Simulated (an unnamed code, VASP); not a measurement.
# Cross-check of Ti2NCl2 (Ti2NCl2 MXene, 1 layer) between VASP and the unnamed code, part 2 of 2

One calculation is typed for both programs; each brings its own data sets. How far apart do they land? Of the first pair: The structure shown is the start of the unnamed-code relaxation below; VASP solves that cell, so the two are compared at the walk's first step.

VASP 6.6.1 and the unnamed code.

So far: The starting structure; the unnamed code: relaxation, PBE.

## (3) VASP: single point, PBE, start cell, pair 1

Level of this step: PBE, no spin polarisation; plane waves and PAW (Cl, Ti_sv, N) (VASP).

The same cell, functional, mesh and smearing now go to VASP, with its own data sets.

Lines of VASP's logs that name or quote its potential files are left out.

Contents of INCAR:

```
SYSTEM = Ti2NCl2
PREC = Accurate
ENCUT = 520
EDIFF = 1E-06
NELM = 120
ISMEAR = -1
SIGMA = 0.05
LREAL = .FALSE.
ALGO = Normal
GGA = PE
NBANDS = 27
LASPH = .TRUE.
LORBIT = 11
LWAVE = .FALSE.
LCHARG = .FALSE.
ISIF = 2
LDIPOL = .TRUE.
IDIPOL = 3
DIPOL = 0.5 0.5 0.5
LVHAR = .TRUE.
GGA_COMPAT = .FALSE.
NELMDL = -8
KPAR = 2
```

Contents of POSCAR:

```
Ti2NCl2
1.0
    3.0287400000      0.0000000000      0.0000000000
   -1.5143700000      2.6229660000      0.0000000000
    0.0000000000      0.0000000000     22.8506660000
Cl Ti N
2 2 1
Direct
    0.3333333333      0.6666666667      0.3719804053
    0.6666666667      0.3333333333      0.6280195947
    0.6666666667      0.3333333333      0.4477013055
    0.3333333333      0.6666666667      0.5522986945
    0.0000000000      0.0000000000      0.5000000000
```

Contents of KPOINTS:

```
Automatic mesh
0
Gamma
12 12 1
0 0 0
```

The projector-augmented-wave data sets are Cl, Ti_sv and N (PBE family, release 64).

Command:

```
$ mpirun -np 2 vasp_std
```

Numbers of over 12 decimals in the logs are rounded to 6 here.

The log of the run:

```text
[banner, memory and clock lines left out]
running    2 mpi-ranks, on    1 nodes
 distrk:  each k-point on    1 cores,    2 groups
 distr:  one band on    1 cores,    1 groups

 POSCAR found type information on POSCAR ClTiN
 POSCAR found :  3 types and       5 ions
 LDA part: xc-table for (Slater+PW92), standard interpolation
 POSCAR, INCAR and KPOINTS ok, starting setup
 FFT: planning ... GRIDC
 FFT: planning ... GRID_SOFT
 FFT: planning ... GRID
 WAVECAR not read
 entering main loop
       N       E                     dE             d eps       ncg     rms          rms(c)
DAV:   1     0.518330187607E+03    0.51833E+03   -0.21635E+04  1154   0.147E+03
DAV:   2     0.351474046115E+02   -0.48318E+03   -0.47240E+03  1224   0.433E+02
DAV:   3    -0.358253392277E+02   -0.70973E+02   -0.70047E+02  1687   0.156E+02
DAV:   4    -0.417600950712E+02   -0.59348E+01   -0.59190E+01  1644   0.389E+01
DAV:   5    -0.423237293688E+02   -0.56363E+00   -0.56342E+00  1497   0.923E+00
DAV:   6    -0.423399818115E+02   -0.16252E-01   -0.16252E-01  1572   0.202E+00
DAV:   7    -0.423408770562E+02   -0.89524E-03   -0.89523E-03  1505   0.317E-01
DAV:   8    -0.423408866147E+02   -0.95585E-05   -0.95585E-05  1596   0.470E-02    0.224E+01
DAV:   9    -0.357319389356E+02    0.66089E+01   -0.50216E+01  1390   0.527E+01    0.852E+00
DAV:  10    -0.353767410623E+02    0.35520E+00   -0.56171E+00  1337   0.175E+01    0.518E+00
DAV:  11    -0.353106244930E+02    0.66117E-01   -0.73824E-01  1293   0.665E+00    0.132E+00
DAV:  12    -0.353038733403E+02    0.67512E-02   -0.90032E-02  1529   0.207E+00    0.954E-01
DAV:  13    -0.353002310068E+02    0.36423E-02   -0.23999E-02  1347   0.141E+00    0.245E-01
DAV:  14    -0.352998964883E+02    0.33452E-03   -0.26423E-03  1427   0.386E-01    0.968E-02
DAV:  15    -0.352997040257E+02    0.19246E-03   -0.69350E-04  1351   0.194E-01    0.583E-02
DAV:  16    -0.352997573895E+02   -0.53364E-04   -0.55600E-04  1288   0.135E-01    0.421E-02
DAV:  17    -0.353001251471E+02   -0.36776E-03   -0.16986E-04  1474   0.553E-02    0.219E-02
DAV:  18    -0.353004581563E+02   -0.33301E-03   -0.61968E-05  1203   0.417E-02    0.119E-02
DAV:  19    -0.353005555297E+02   -0.97373E-04   -0.77950E-06  1250   0.207E-02    0.355E-03
DAV:  20    -0.353006157782E+02   -0.60248E-04   -0.13178E-06   885   0.851E-03    0.165E-03
DAV:  21    -0.353006541644E+02   -0.38386E-04   -0.17462E-06   881   0.455E-03    0.166E-03
DAV:  22    -0.353006630629E+02   -0.88984E-05   -0.26249E-07   745   0.231E-03    0.686E-04
DAV:  23    -0.353006654588E+02   -0.23960E-05   -0.75866E-08   590   0.122E-03    0.386E-04
DAV:  24    -0.353006657864E+02   -0.32760E-06   -0.18764E-08   555   0.750E-04
   1 F= -.35300666E+02 E0= -.35293508E+02  d E =-.143150E-01
```

Parts of OUTCAR (step 3):

```text
ion  position               nearest neighbor table
   1  0.333  0.667  0.372-   3 2.46   3 2.46   3 2.46
   2  0.667  0.333  0.628-   4 2.46   4 2.46   4 2.46
   3  0.667  0.333  0.448-   5 2.12   5 2.12   5 2.12   1 2.46   1 2.46   1 2.46
   4  0.333  0.667  0.552-   5 2.12   5 2.12   5 2.12   2 2.46   2 2.46   2 2.46
   5  0.000  0.000  0.500-   3 2.12   4 2.12   3 2.12   4 2.12   3 2.12   4 2.12

  LATTYP: Found a hexagonal cell.
 ALAT       =     3.0287400000
 C/A-ratio  =     7.5446112905

 Subroutine GETGRP returns: Found 12 space group operations
 (whereof 12 operations were pure point group operations)

The static configuration has the point symmetry D_3d.

 Found     19 irreducible k-points:

   k-points           NKPTS =     19   k-points in BZ     NKDIM =     19   number of bands    NBANDS=     27

   dimension x,y,z NGX =    24 NGY =   24 NGZ =  180
   dimension x,y,z NGXF=    48 NGYF=   48 NGZF=  360

   ENCUT  =  520.0 eV  38.22 Ry    6.18 a.u.   5.63  5.63 42.49*2*pi/ulx,y,z

   NELECT =      43.0000    total number of electrons

 k-points in reciprocal lattice and weights: Automatic mesh
   0.00000000  0.00000000  0.00000000       0.007
   0.08333333 -0.00000000  0.00000000       0.042
   0.16666667  0.00000000  0.00000000       0.042
   0.25000000 -0.00000000  0.00000000       0.042
   0.33333333 -0.00000000  0.00000000       0.042
   0.41666667 -0.00000000  0.00000000       0.042
   0.50000000 -0.00000000  0.00000000       0.021
   0.08333333  0.08333333  0.00000000       0.042
   0.16666667  0.08333333  0.00000000       0.083
[...]
0.33333333  0.25000000  0.00000000       0.083
   0.33333333  0.33333333  0.00000000       0.014

 dipolmoment           0.000000      0.000000     -0.000000 electrons x Angstroem

 average (electrostatic) potential at core
       1 -96.4342       2 -96.4342       3 -80.7736       4 -80.7736       5 -69.0388

 E-fermi :   1.0760

 k-point     1 :       0.0000    0.0000    0.0000
  band No.  band energies     occupation
    ...
     19      -1.6009      2.00000
     20      -1.6009      2.00000
     21       0.1202      2.00000
     22       0.7150      1.99854
     23       0.7150      1.99854
     24       2.0214      0.00000
     25       2.0245      0.00000
     26       2.0878      0.00000
     27       2.1130      0.00000

 k-point     2 :       0.0833   -0.0000    0.0000
  band No.  band energies     occupation
    ...
     19      -2.1536      2.00000
     20      -1.7697      2.00000
     21       0.1879      2.00000
     22       0.6016      1.99985
     23       0.8482      1.97921
     24       1.8680      0.00000
     25       1.9768      0.00000
     26       2.0855      0.00000
     27       2.1810      0.00000

 k-point     3 :       0.1667    0.0000    0.0000
  band No.  band energies     occupation
    ...
     18      -3.2964      2.00000
     19      -2.4670      2.00000
     20      -2.1205      2.00000
     21      -0.1006      2.00000
     22       0.7112      1.99865
     23       1.1794      0.22477
     24       1.7503      0.00000
     25       1.9270      0.00000
     26       2.1749      0.00000
     27       2.4246      0.00000

  Total        6.0278221      6.0278231     -3.2996982      0.0000000      0.0000000      0.0000000
  in kB       53.2007174     53.2007263    -29.1226762      0.0000000      0.0000000      0.0000000
  external PRESSURE =      25.7595892 kB  Pullay stress =       0.0000000 kB

  energy-cutoff  :      520.00
  volume of cell :      181.53
      direct lattice vectors                 reciprocal lattice vectors
     3.028740000  0.000000000  0.000000000     0.330170302  0.190623897  0.000000000
    -1.514370000  2.622966000  0.000000000     0.000000000  0.381247794  0.000000000
     0.000000000  0.000000000 22.850666000     0.000000000  0.000000000  0.043762401

 POSITION                                       TOTAL-FORCE (eV/Angst)
 -----------------------------------------------------------------------------------
     -0.00000      1.74864      8.50000         0.000000      0.000000     -0.094602
      1.51437      0.87432     14.35067        -0.000000     -0.000000      0.094602
      1.51437      0.87432     10.23027        -0.000000      0.000000      1.591908
     -0.00000      1.74864     12.62039        -0.000000     -0.000000     -1.591908
      0.00000      0.00000     11.42533        -0.000000      0.000000      0.000000
 -----------------------------------------------------------------------------------
    total drift:                                0.000000      0.000000      0.000000

  FREE ENERGIE OF THE ION-ELECTRON SYSTEM (eV)
  ---------------------------------------------------
  free  energy   TOTEN  =       -35.3006657864 eV

  energy  without entropy=      -35.2863508029  energy(sigma->0) =      -35.29350829

 vacuum level on the upper side and lower side of the slab         4.960         4.960

 total charge
# of ion       s       p       d       tot
------------------------------------------
    1        1.610   3.563   0.000   5.173
    2        1.610   3.563   0.000   5.173
    3        2.165   6.171   2.014  10.350
    4        2.165   6.171   2.014  10.350
    5        1.246   2.474   0.000   3.720
--------------------------------------------------
tot          8.795  21.942   4.028  34.765

[... 3 further parts left out ...]
```

This run has no spin polarisation, so a moment on Ti, if there is one, isn't seen. Its electron count is odd, so without a moment it is a metal by construction.

## (4) Differences

Known differences besides the potentials themselves: the cutoff is 420 eV in the unnamed code and 520 eV in VASP. Total energies have different zeros and are not compared.

Forces (eV/Å; atoms numbered as in POSCAR):

| atom | unnamed code x, y, z | VASP x, y, z |
| --- | --- | --- |
| Cl1 | 0.000, 0.000, -0.087 | 0.000, 0.000, -0.095 |
| Cl2 | 0.000, 0.000, 0.087 | 0.000, 0.000, 0.095 |
| Ti3 | 0.000, 0.000, 1.615 | 0.000, 0.000, 1.592 |
| Ti4 | 0.000, 0.000, -1.615 | 0.000, 0.000, -1.592 |
| N5 | 0.000, 0.000, 0.000 | 0.000, 0.000, 0.000 |

The forces differ by 8.9 meV/Å r.m.s., which is 1.5 % of the r.m.s. force of 0.582 eV/Å (both taken over all components). Where the cell holds vacuum, a pressure given here is an average over it and none of the material.

## (5) the unnamed code: relaxation, PBE

This run makes the geometry at which the two programs are then compared.

The structure compared here is the end of the unnamed-code relaxation.

This is the run of step 2 again, met here at its other cell.

## (6) VASP: single point, PBE, cell relaxed in part, pair 2

The same cell, functional, mesh and smearing now go to VASP, with its own data sets.

Edit INCAR of step 3 so:

```diff
@@ -2,3 +2,3 @@
 PREC = Accurate
-ENCUT = 520
+ENCUT = 600
 EDIFF = 1E-06
```

Contents of POSCAR:

```
Ti2NCl2
1.0
    3.2339919555      0.0000000000      0.0000000000
   -1.6169959778      2.8007191891      0.0000000000
    0.0000000000      0.0000000000     22.8506662330
Cl Ti N
2 2 1
Direct
    0.3333333333      0.6666666667      0.3818904840
    0.6666666667      0.3333333333      0.6181095144
    0.6666666667      0.3333333333      0.4555058617
    0.3333333333      0.6666666667      0.5444941386
    0.0000000000      0.0000000000      0.5000000013
```

KPOINTS is that of step 3.

Command:

```
$ mpirun -np 2 vasp_std
```

The log of the run:

```text
[... set-up lines as in an earlier step ...]
 entering main loop
       N       E                     dE             d eps       ncg     rms          rms(c)
DAV:   1     0.526869074834E+03    0.52687E+03   -0.22499E+04  1162   0.158E+03
DAV:   2     0.389497632051E+02   -0.48792E+03   -0.47715E+03  1210   0.431E+02
DAV:   3    -0.366365348951E+02   -0.75586E+02   -0.74675E+02  1706   0.158E+02
DAV:   4    -0.424571368872E+02   -0.58206E+01   -0.58088E+01  1684   0.388E+01
[...]
DAV:  23    -0.359601904597E+02   -0.11850E-04   -0.86702E-07   822   0.495E-03    0.157E-03
DAV:  24    -0.359601932520E+02   -0.27923E-05   -0.22358E-07   713   0.332E-03    0.488E-04
DAV:  25    -0.359601940804E+02   -0.82838E-06   -0.72436E-08   630   0.164E-03
   1 F= -.35960194E+02 E0= -.35951374E+02  d E =-.176409E-01
```

Parts of OUTCAR (step 6):

```text
  Total        0.0497985      0.0497985      0.0317298     -0.0000000     -0.0000000      0.0000000
  in kB        0.3854957      0.3854957      0.2456239     -0.0000000     -0.0000000      0.0000000
  external PRESSURE =       0.3388717 kB  Pullay stress =       0.0000000 kB

 POSITION                                       TOTAL-FORCE (eV/Angst)
 -----------------------------------------------------------------------------------
     -0.00000      1.86715      8.72645         0.000000     -0.000000     -0.002307
      1.61700      0.93357     14.12421        -0.000000      0.000000      0.002307
      1.61700      0.93357     10.40861        -0.000000      0.000000     -0.031464
     -0.00000      1.86715     12.44205        -0.000000     -0.000000      0.031464
      0.00000      0.00000     11.42533         0.000000      0.000000      0.000000
 -----------------------------------------------------------------------------------
    total drift:                                0.000000     -0.000000     -0.000007

  FREE ENERGIE OF THE ION-ELECTRON SYSTEM (eV)
  ---------------------------------------------------
  free  energy   TOTEN  =       -35.9601940804 eV

  energy  without entropy=      -35.9425531845  energy(sigma->0) =      -35.95137363

[... 1 part as in an earlier step ...]

[... 2 further parts left out ...]
[key lines of the parts left out:]
E-fermi :   0.0876
```

## (7) Differences

What differs besides the data sets and the points named for the pairs above, as far as they apply: the cutoff is 420 eV in the unnamed code and 600 eV in VASP; the unnamed code's pressure holds a Pulay correction, VASP's none. Total energies have different zeros and are not compared.

The two programs side by side:

| quantity | unnamed code | VASP | difference |
| --- | --- | --- | --- |
| pressure (GPa) | 0.00 | 0.03 | -0.03 |
| work function, lower of the two faces (eV) | 4.34 | 4.33 | +0.01 |
| work function, higher of the two faces (eV) | 4.34 | 4.33 | +0.01 |

The largest component of a force difference here is 32 meV/Å. Where the cell holds vacuum, a pressure given here is an average over it and none of the material.

## (8) What came out

```yaml
r_m_s_force_difference_single_point_pbe_start_cell_pair_1: 1.5 % of the r.m.s. force
difference_in_work_function_higher_of_the_two_faces_single_point_pbe_cell_relaxed_in_part_pair_2: 0.011 eV
r_m_s_force_difference_single_point_pbe_cell_relaxed_in_part_pair_2: 12 meV/Å
```

What this shows: The r.m.s. force difference is 12 meV/Å (single point, PBE, cell relaxed in part, pair 2), at about the 12 meV/Å picked in this series as the mark of a large difference. How closely two codes agree says nothing of how well the functional describes the real material.

[Lines on the potential files, build, host, timing and source positions are cut from VASP's logs without a mark.]

[Logs are printed without paths, hosts, clocks, repeated set-up lines and the standing remarks that a program may print on its own settings, such as how far it seeks lower states.]

[Hosts, paths, dates, database ids (printed as entryN), source tags and the programs' standing remarks are cut or masked in the printed files.]

[VASP runs that did not converge can be left out without a line of their own.]
